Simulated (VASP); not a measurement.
# TiGe2 in VASP: a series of runs

Runs on TiGe2. Level: PBE. Tasks: single point.

All numbers are computed with VASP 6.6.1; they aren't measurements. Logs are shortened: lines on timing, memory, paths and dates and some standing lists are left out, and cuts for length are marked.

## Step 1: The cell of the first run

It takes space group Cmmm (No. 65, orthorhombic). Conventional cell: a = 4.097 Å, b = 4.106 Å, c = 6.158 Å, α = 90.00°, β = 90.00°, γ = 90.00°. Ti (site symmetry mmm) has 8 Ge at 2.74 to 2.75 Å and 4 Ti at 2.90 Å within 3.6 Å. Ge (site symmetry mm2) has 5 Ge at 2.51 to 2.90 Å and 4 Ti at 2.74 to 2.75 Å within 3.3 Å.

The cell was generated, and may not be a known phase.

## Step 2: Single point, PBE

Contents of INCAR:

```
  PREC = Accurate
  ENCUT = 500
  EDIFF = 1E-6
  ISMEAR = 0
  SIGMA = 0.1
  LREAL = F
  LASPH = T
  NELM = 120
  ALGO = Normal
  ISIF = 2
  LWAVE = F
  LCHARG = T
  GGA = PE
  LELF = T
  LVHAR = T
  NBANDS = 27
  GGA_COMPAT = F
```

Contents of KPOINTS:

```
regular mesh
0
Gamma
  6 6 4
```

Contents of POSCAR:

```
TiGe2
1.0
    2.0484754872     -2.0528806314      0.0000000000
    2.0484754872      2.0528806314      0.0000000000
    0.0000000000      0.0000000000      6.1582966883
Ti Ge
1 2
Direct
    0.5000000000      0.5000000000      0.5000000000
    0.0000000000      0.0000000000      0.2034537256
    0.0000000000      0.0000000000      0.7965462744
```

Potentials or basis: VASP PAW PBE potentials, release 64 (Ti_sv, Ge_d).

Run with:

```
> cat potpaw_PBE.64/Ti_sv/POTCAR potpaw_PBE.64/Ge_d/POTCAR > POTCAR
> mpirun -np 1 vasp_std > vasp.out
```

OUTCAR:

```text
PREC = Accurate
   ENCUT = 500
   EDIFF = 1E-6
   ISMEAR = 0
   LREAL = F
   LASPH = T
   NELM = 120
   ISIF = 2
   GGA = PE

 ion  position               nearest neighbor table
   1  0.500  0.500  0.500-   2 2.74   3 2.74   2 2.74   3 2.74   2 2.75   3 2.75   2 2.75   3 2.75

   2  0.000  0.000  0.203-   3 2.51   1 2.74   1 2.74   1 2.75   1 2.75
   3  0.000  0.000  0.797-   2 2.51   1 2.74   1 2.74   1 2.75   1 2.75

  LATTYP: Found a base centered orthorhombic cell.
 ALAT       =     4.0969509744
 B/A-ratio  =     1.0021504500
 C/A-ratio  =     1.5031414158

  Lattice vectors:

 A1 = (   2.0484754872,  -2.0528806314,   0.0000000000)
 A2 = (   2.0484754872,   2.0528806314,   0.0000000000)
 A3 = (   0.0000000000,   0.0000000000,   6.1582966883)

Analysis of symmetry for initial positions (statically):
=====================================================================
 Subroutine PRICEL returns:
 Original cell was already a primitive cell.

 Routine SETGRP: Setting up the symmetry group for a
 base centered orthorhombic supercell.

 Subroutine GETGRP returns: Found  8 space group operations
 (whereof  8 operations were pure point group operations)
 out of a pool of  8 trial point group operations.

The static configuration has the point symmetry D_2h.

Analysis of symmetry for dynamics (positions and initial velocities):
=====================================================================
 Subroutine PRICEL returns:
 Original cell was already a primitive cell.

 Routine SETGRP: Setting up the symmetry group for a
 base centered orthorhombic supercell.

 Subroutine GETGRP returns: Found  8 space group operations
 (whereof  8 operations were pure point group operations)
 out of a pool of  8 trial point group operations.

The dynamic configuration has the point symmetry D_2h.

 Subroutine INISYM returns: Found  8 space group operations
 (whereof  8 operations are pure point group operations),
 and found     1 'primitive' translations

----------------------------------------------------------------------------------------

                                     Primitive cell

  volume of cell :      51.7947

  direct lattice vectors                    reciprocal lattice vectors
     2.048475487 -2.052880631  0.000000000     0.244083956 -0.243560192  0.000000000
     2.048475487  2.052880631  0.000000000     0.244083956  0.243560192  0.000000000
     0.000000000  0.000000000  6.158296688     0.000000000  0.000000000  0.162382563

  length of vectors
     2.900098396  2.900098396  6.158296688     0.344816682  0.344816682  0.162382563

  position of ions in fractional coordinates (direct lattice)
     0.500000000  0.500000000  0.500000000
     0.000000000  0.000000000  0.203453726
     0.000000000  0.000000000  0.796546274

  ion indices of the primitive-cell ions
   primitive index   ion index
                 1           1
                 2           2
                 3           3

----------------------------------------------------------------------------------------

 KPOINTS: regular mesh

Automatic generation of k-mesh.
 Grid dimensions read from file:
 generate k-points for:    6    6    4

 Generating k-lattice:

  Cartesian coordinates                     Fractional coordinates (reciprocal lattice)
     0.040680659 -0.040593365  0.000000000     0.166666667 -0.000000000  0.000000000
     0.040680659  0.040593365  0.000000000    -0.000000000  0.166666667  0.000000000
     0.000000000  0.000000000  0.040595641     0.000000000  0.000000000  0.250000000

  Length of vectors
     0.057469447  0.057469447  0.040595641

  Shift w.r.t. Gamma in fractional coordinates (k-lattice)
     0.000000000  0.000000000  0.000000000

 Subroutine IBZKPT returns following result:
 ===========================================

 Found     39 irreducible k-points:

 Following reciprocal coordinates:
            Coordinates               Weight
  0.000000  0.000000  0.000000      1.000000
  0.166667 -0.000000  0.000000      4.000000
  0.333333 -0.000000  0.000000      4.000000
  0.500000 -0.000000  0.000000      2.000000
  0.166667  0.166667  0.000000      2.000000
  0.333333  0.166667  0.000000      4.000000
[... 16 lines left out ...]
  0.333333  0.333333  0.250000      4.000000
  0.500000  0.333333  0.250000      8.000000
 [... further k-points ...]
   k-points           NKPTS =     39   k-points in BZ     NKDIM =     39   number of bands    NBANDS=     27
   number of dos      NEDOS =    301   number of ions     NIONS =      3
   total plane-waves  NPLWV =  27648
   dimension x,y,z NGX =    24 NGY =   24 NGZ =   48
   dimension x,y,z NGXF=    48 NGYF=   48 NGZF=   96
   ions per type =               1   2
   NGX,Y,Z   is equivalent  to a cutoff of  13.76, 13.76, 12.96 a.u.
   NGXF,Y,Z  is equivalent  to a cutoff of  27.52, 27.52, 25.92 a.u.
 SYSTEM =  unknown system
   PREC   = accura    normal or accurate (medium, high low for compatibility)
   ISTART =      0    job   : 0-new  1-cont  2-samecut
   ICHARG =      2    charge: 1-file 2-atom 10-const
   ISPIN  =      1    spin polarized calculation?
   LNONCOLLINEAR =      F non collinear calculations
   LSORBIT =      F    spin-orbit coupling
   LASPH  =      T    aspherical Exc in radial PAW
   ENCUT  =  500.0 eV  36.75 Ry    6.06 a.u.   5.29  5.29 11.23*2*pi/ulx,y,z
   NELM   =    120;   NELMIN=  2; NELMDL= -5     # of ELM steps
   EDIFF  = 0.1E-05   stopping-criterion for ELM
   LREAL  =      F    real-space projection
   EDIFFG = 0.1E-04   stopping-criterion for IOM
   NSW    =      0    number of steps for IOM
   IBRION =     -1    ionic relax: 0-MD 1-quasi-New 2-CG
   NFREE  =      0    steps in history (QN), initial steepest desc. (CG)
   ISIF   =      2    stress and relaxation
   ISYM   =      2    0-nonsym 1-usesym 2-fastsym
   POTIM  = 0.5000    time-step for ionic-motion
   TEBEG  =    0.0;   TEEND  =   0.0 temperature during run
   PSTRESS=    0.0 pullay stress
   NELECT =      40.0000    total number of electrons
   NUPDOWN=      -1.0000    fix difference up-down
   EMIN   =  10.00;   EMAX   =-10.00  energy-range for DOS
   EFERMI =   0.00;   METHOD = LEGACY
   ISMEAR =     0;   SIGMA  =   0.10  broadening in eV -4-tet -1-fermi 0-gaus
   EFERMI_NEDOS =   21; number of points for ismear=-14 and -15
   IALGO  =     38    algorithm
   IMIX   =      4    mixing-type and parameters
     AMIX     =   0.40;   BMIX     =  1.00
     AMIX_MAG =   1.60;   BMIX_MAG =  1.00
  volume/ion in A,a.u.               =      17.26       116.51
  Fermi-wavevector in a.u.,A,eV,Ry     =   1.501988  2.838346 30.694309  2.255968
  Thomas-Fermi vector in A             =   2.613287
   LORBIT       =      0    0 simple, 1 ext, 2 COOP (PROOUT), +10 PAW based schemes
   GGA     = PE    functional components
   LHFCALC =     F    Hartree Fock is set to
   AEXX    =    0.0000 exact exchange contribution
   IVDW    =     0    specifies the selected vdW correction
   LEPSILON=     F    determine dielectric tensor
   LRPA    =     F    only Hartree local field effects (RPA)
 non-spin polarized calculation
 Gauss-broadening in eV      SIGMA  =   0.10
  energy-cutoff  :      500.00
  volume of cell :       51.79
 maximum number of plane-waves:      1336
 NGX is ok and might be reduce to    24
   NGX = 11   NGY = 11   NGZ = 23

 number of electron      40.0000023 magnetization

 Free energy of the ion-electron system (eV)
  ---------------------------------------------------
  ext. energy  EPLUGINS =         0.00000000
  ---------------------------------------------------
  free energy    TOTEN  =       -17.74107776 eV

  energy without entropy =      -17.73210707  energy(sigma->0) =      -17.73659241

 E-fermi :   7.9687     XC(G=0): -11.5598

 val. band max:        7.9231503687   @ k =   0.1667  -0.0000   0.2500
 cond. band min:       8.0469241992   @ k =   0.5000   0.1667   0.5000
 fundamental gap:      0.1237738305
 Fermi energy:         7.9687286683

 k-point     1 :       0.0000    0.0000    0.0000
  band No.  band energies     occupation
      1     -48.8155      2.00000
      2     -25.1963      2.00000
      3     -24.8840      2.00000
      4     -24.8801      2.00000
      5     -16.8358      2.00000
      6     -16.8324      2.00000
[... 19 lines left out ...]
     26      15.9854      0.00000
     27      15.9868      0.00000

 k-point     2 :       0.1667   -0.0000    0.0000
  band No.  band energies     occupation
      1     -48.8045      2.00000
      2     -25.1834      2.00000
      3     -24.9820      2.00000
      4     -24.8731      2.00000
      5     -16.8331      2.00000
      6     -16.8047      2.00000
[... 19 lines left out ...]
     26      13.3834      0.00000
     27      16.1026      0.00000

 k-point     3 :       0.3333   -0.0000    0.0000
  band No.  band energies     occupation
      1     -48.7824      2.00000
      2     -25.1779      2.00000
      3     -25.1575      2.00000
      4     -24.8553      2.00000
      5     -16.8290      2.00000
      6     -16.7662      2.00000
[... 19 lines left out ...]
     26      14.4208      0.00000
     27      14.5604      0.00000

 k-point     4 :       0.5000   -0.0000    0.0000
  band No.  band energies     occupation
      1     -48.7712      2.00000
      2     -25.2740      2.00000
      3     -25.1446      2.00000
      4     -24.8464      2.00000
      5     -16.8270      2.00000
      6     -16.7784      2.00000
[... 19 lines left out ...]
     26      15.3489      0.00000
     27      15.9971      0.00000
[... 516 lines left out ...]
      4     -24.9687      2.00000
      5     -16.8156      2.00000
      6     -16.7876      2.00000
[... 19 lines left out ...]
     26      12.8176      0.00000
     27      13.0282      0.00000

 k-point    23 :       0.3333    0.3333    0.2500
  band No.  band energies     occupation
      1     -48.7501      2.00000
      2     -25.1449      2.00000
      3     -25.1332      2.00000
      4     -25.1218      2.00000
      5     -16.7867      2.00000
      6     -16.7659      2.00000
[... 19 lines left out ...]
     26      11.6661      0.00000
     27      13.0226      0.00000

 k-point    24 :       0.5000    0.3333    0.2500
  band No.  band energies     occupation
      1     -48.7393      2.00000
      2     -25.2313      2.00000
      3     -25.1259      2.00000
      4     -25.1098      2.00000
      5     -16.7809      2.00000
      6     -16.7775      2.00000
[... 19 lines left out ...]
     26      12.5377      0.00000
     27      13.3128      0.00000

 [... further k-points ...]

------------------------ aborting loop because EDIFF is reached ----------------------------------------

  FORCE on cell =-STRESS in cart. coord.  units (eV):
  Direction    XX          YY          ZZ          XY          YZ          ZX
  --------------------------------------------------------------------------------------
  -------------------------------------------------------------------------------------
  Total       -0.0062586     -0.0140384      0.0012830      0.0000000      0.0000000      0.0000000
  in kB       -0.1936002     -0.4342541      0.0396876      0.0000000      0.0000000      0.0000000
  external PRESSURE =      -0.1960555 kB  Pullay stress =       0.0000000 kB

 VOLUME and BASIS-vectors are now :
 -----------------------------------------------------------------------------
  energy-cutoff  :      500.00
  volume of cell :       51.79
      direct lattice vectors                 reciprocal lattice vectors
     2.048475487 -2.052880631  0.000000000     0.244083956 -0.243560192  0.000000000
     2.048475487  2.052880631  0.000000000     0.244083956  0.243560192  0.000000000
     0.000000000  0.000000000  6.158296688     0.000000000  0.000000000  0.162382563

 POSITION                                       TOTAL-FORCE (eV/Angst)
 -----------------------------------------------------------------------------------
      2.04848      0.00000      3.07915        -0.000000     -0.000000      0.000000
      0.00000      0.00000      1.25293        -0.000000      0.000000     -0.002052
      0.00000      0.00000      4.90537         0.000000      0.000000      0.002052
 -----------------------------------------------------------------------------------
    total drift:                                0.000000      0.000000     -0.000000

  FREE ENERGIE OF THE ION-ELECTRON SYSTEM (eV)
  ---------------------------------------------------
  free  energy   TOTEN  =       -17.7410777578 eV

  energy  without entropy=      -17.7321070707  energy(sigma->0) =      -17.73659241
```

It took 38 s on 1 thread of Intel Xeon 8259CL, shared host; peak memory 0.19 GiB.

What came out:

| Property | Result |
| --- | --- |
| Free energy | -17.7411 eV |
| Pressure | 0.0 GPa |
| Band gap on the k mesh | zero (bands 20 and 21 overlap by 4.15 eV) |

Forces on the atoms (eV/Å):
```
Ti   0.000  0.000  0.000
Ge   0.000  0.000 -0.002
Ge   0.000  0.000  0.002
```

Levels at points of the mesh, in eV from the Fermi level:
```csv
k point,band 17,band 18,band 19,band 20,band 21,band 22,band 23,band 24
"(0.00, 0.00, 0.00)",-6.17,-1.10,-0.20,1.18,1.20,2.75,3.49,4.35
"(0.50, 0.00, 0.00)",-6.00,-3.30,-3.18,-0.90,1.00,1.45,1.94,2.15
"(0.50, 0.50, 0.00)",-3.13,-3.11,-3.10,-2.98,-2.97,0.20,3.66,3.69
"(0.00, 0.00, 0.50)",-3.13,-2.81,-1.09,1.05,1.07,2.49,2.75,5.83
"(0.50, 0.00, 0.50)",-5.16,-4.82,-2.73,-0.48,1.04,1.70,1.93,3.51
"(0.50, 0.50, 0.50)",-3.86,-3.84,-1.72,-1.69,0.58,1.06,1.35,1.68
```

Caveat: the k points lie up to 0.36 Å⁻¹ apart, too coarse for converged energies and pressures of a metal.

## Step 3: Single point, PBE, collinear spin

Contents of INCAR:

```
SYSTEM = TiGe2
  PREC = Accurate
  ENCUT = 500
  EDIFF = 1E-6
  ISMEAR = 0
  SIGMA = 0.1
  LREAL = .False.
  LASPH = .True.
  NELM = 200
  ALGO = Normal
  ISIF = 2
  LWAVE = .False.
  LCHARG = .False.
  ISPIN = 2
  MAGMOM = 1 0 0
  LORBIT = 11
  LMAXMIX = 4
  GGA = PE
  NBANDS = 31
  GGA_COMPAT = .False.
```

Contents of KPOINTS:

```
regular mesh
0
Gamma
  6 6 4
  0 0 0
```

Contents of POSCAR:

```
TiGe2
1.0
    2.9000983963      0.0000000000      0.0000000000
    0.0000000000      2.9000983963      0.0000000000
    0.0000000000      0.0000000000      6.1582966883
Ti Ge
1 2
Direct
    0.5000000000      0.5000000000      0.5000000000
    0.0000000000      0.0000000000      0.2034537256
    0.0000000000      0.0000000000      0.7965462744
```

Potentials or basis: VASP PAW PBE potentials, release 64 (Ti_sv, Ge_d).

Run with:

```
> cat potpaw_PBE.64/Ti_sv/POTCAR potpaw_PBE.64/Ge_d/POTCAR > POTCAR
> mpirun -np 1 vasp_std > vasp.out
```

OUTCAR:

```text
SYSTEM = TiGe2
   PREC = Accurate
   ENCUT = 500
   EDIFF = 1E-6
   ISMEAR = 0
   LREAL = .False.
   LASPH = .True.
   NELM = 200
   ISIF = 2
   ISPIN = 2
   LORBIT = 11
   GGA = PE

 ion  position               nearest neighbor table
   1  0.500  0.500  0.500-   2 2.75   3 2.75   2 2.75   3 2.75   2 2.75   3 2.75   2 2.75   3 2.75

   2  0.000  0.000  0.203-   3 2.51   1 2.75   1 2.75   1 2.75   1 2.75
   3  0.000  0.000  0.797-   2 2.51   1 2.75   1 2.75   1 2.75   1 2.75

  LATTYP: Found a simple tetragonal cell.
 ALAT       =     2.9000983963
 C/A-ratio  =     2.1234785331

  Lattice vectors:

 A1 = (   2.9000983963,   0.0000000000,   0.0000000000)
 A2 = (   0.0000000000,   2.9000983963,   0.0000000000)
 A3 = (   0.0000000000,   0.0000000000,   6.1582966883)

Analysis of symmetry for initial positions (statically):
=====================================================================
 Subroutine PRICEL returns:
 Original cell was already a primitive cell.
[... 1833 lines left out ...]

 [... further k-points ...]

------------------------ aborting loop because EDIFF is reached ----------------------------------------

  FORCE on cell =-STRESS in cart. coord.  units (eV):
  Direction    XX          YY          ZZ          XY          YZ          ZX
  --------------------------------------------------------------------------------------
  -------------------------------------------------------------------------------------
  Total        0.0024222      0.0024222      0.0139939      0.0000000     -0.0000000      0.0000000
  in kB        0.0749272      0.0749272      0.4328773      0.0000000     -0.0000000      0.0000000
  external PRESSURE =       0.1942439 kB  Pullay stress =       0.0000000 kB

 VOLUME and BASIS-vectors are now :
 -----------------------------------------------------------------------------
  energy-cutoff  :      500.00
  volume of cell :       51.79
      direct lattice vectors                 reciprocal lattice vectors
     2.900098396  0.000000000  0.000000000     0.344815887  0.000000000  0.000000000
     0.000000000  2.900098396  0.000000000     0.000000000  0.344815887  0.000000000
     0.000000000  0.000000000  6.158296688     0.000000000  0.000000000  0.162382563

 POSITION                                       TOTAL-FORCE (eV/Angst)
 -----------------------------------------------------------------------------------
      1.45005      1.45005      3.07915         0.000000     -0.000000      0.000000
      0.00000      0.00000      1.25293         0.000000      0.000000     -0.001941
      0.00000      0.00000      4.90537         0.000000     -0.000000      0.001941
 -----------------------------------------------------------------------------------
    total drift:                                0.000000      0.000000     -0.000000

  FREE ENERGIE OF THE ION-ELECTRON SYSTEM (eV)
  ---------------------------------------------------
  free  energy   TOTEN  =       -17.7410767177 eV

  energy  without entropy=      -17.7321126410  energy(sigma->0) =      -17.73659468

 total charge

# of ion       s       p       d       tot
------------------------------------------
    1        2.175   6.118   2.038  10.330
    2        1.150   1.162  10.036  12.348
    3        1.150   1.162  10.036  12.348
--------------------------------------------------
tot          4.474   8.442  22.110  35.026

 magnetization (x)

# of ion       s       p       d       tot
------------------------------------------
    1        0.000   0.000   0.000   0.000
    2       -0.000  -0.000   0.000  -0.000
    3       -0.000  -0.000   0.000  -0.000
--------------------------------------------------
tot         -0.000  -0.000   0.000   0.000
```

stdout:

```text
POSCAR found type information on POSCAR TiGe
 POSCAR found :  2 types and       3 ions
 scaLAPACK will be used
 LDA part: xc-table for (Slater+PW92), standard interpolation
 POSCAR, INCAR and KPOINTS ok, starting setup
 FFT: planning ... GRIDC
 FFT: planning ... GRID_SOFT
 FFT: planning ... GRID
 WAVECAR not read
 entering main loop
```

It took 88 s on 1 thread of Intel Xeon 8259CL, shared host; peak memory 0.22 GiB.

What came out:

```yaml
Free_energy: -17.7411 eV
Pressure: 0.0 GPa
Band_gap_on_the_k_mesh: zero (filled and empty bands overlap)
Net_moment: 0.00 μB per cell
Valence_electrons_inside_the_program's_atomic_spheres: Ti 10.33; Ge 12.35
```

Caveat: the k points lie up to 0.36 Å⁻¹ apart, too coarse for converged energies and pressures of a metal.

(Continued in part 2 of 2.)

The gap in the log of VASP goes by the Fermi energy; the results here count the filled bands.